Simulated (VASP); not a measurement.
Method: LDA (Ceperley-Alder, Perdew-Zunger), VASP's LDA PAW potentials (set 64) (plane waves; VASP).

Input for VASP

POSCAR:
```
AlB2
1
    1.4684647043    -2.5434549909    -0.0000000000
    1.4684647043     2.5434549909    -0.0000000000
    0.0000000000    -0.0000000000     3.1661590062
Al B
1 2
Direct
  1.0000000000   1.0000000000   0.0000000000
  0.3333330000   0.6666670000   0.5000000000
  0.6666670000   0.3333330000   0.5000000000
```

### KPOINTS
```
Regular mesh
0
G
 12 12 10
0 0 0
```

### INCAR
```
SYSTEM = AlB2
PREC = Accurate
ENCUT = 620
EDIFF = 1E-6
NELM = 100
ALGO = Normal
LREAL = .FALSE.
LASPH = .TRUE.
ISMEAR = 1
SIGMA = 0.1
LWAVE = .FALSE.
LCHARG = .FALSE.
IBRION = 2
ISIF = 3
NSW = 40
EDIFFG = -0.02
PSTRESS = 100
```

POTCAR, in this order: Al B (LDA.64 set). Program: vasp_std.

### Question
Estimate the energy per atom (σ→0) and band gap (on the k-mesh).

### Answer

The energy per atom (σ→0) is -6.439 eV/atom and the band gap (on the k-mesh) comes out as none (metal, semimetal or under 0.01 eV). The pressure is 9.97 GPa, close to the 10 GPa set by PSTRESS. With PSTRESS set, F and E0 in the last line of OSZICAR include the PV term, so they are enthalpies; the energy per atom leaves it out.

**OSZICAR**
```
...
DAV:   5    -0.211928848946E+02   -0.84439E-06   -0.84385E-06  2464   0.141E-02    0.583E+00
DAV:   6    -0.195556543934E+02    0.16372E+01   -0.35367E+00  2048   0.114E+01    0.248E+00
DAV:   7    -0.193230234287E+02    0.23263E+00   -0.11018E+00  2416   0.638E+00    0.791E-01
DAV:   8    -0.193182779527E+02    0.47455E-02   -0.15744E-02  2048   0.139E+00    0.165E-01
DAV:   9    -0.193180546439E+02    0.22331E-03   -0.11167E-03  2560   0.217E-01    0.605E-02
DAV:  10    -0.193180539676E+02    0.67635E-06   -0.16494E-05  2336   0.415E-02    0.208E-02
DAV:  11    -0.193180538932E+02    0.74393E-07   -0.47750E-07  2144   0.707E-03
   1 F= -.17841873E+02 E0= -.17841943E+02  d E =-.178419E+02
```

The compound is AlB2 in the AlB2 type structure. It was relaxed first under an external pressure of 10 GPa. The electron count is odd and the run is not spin-polarised, which forces a metal.
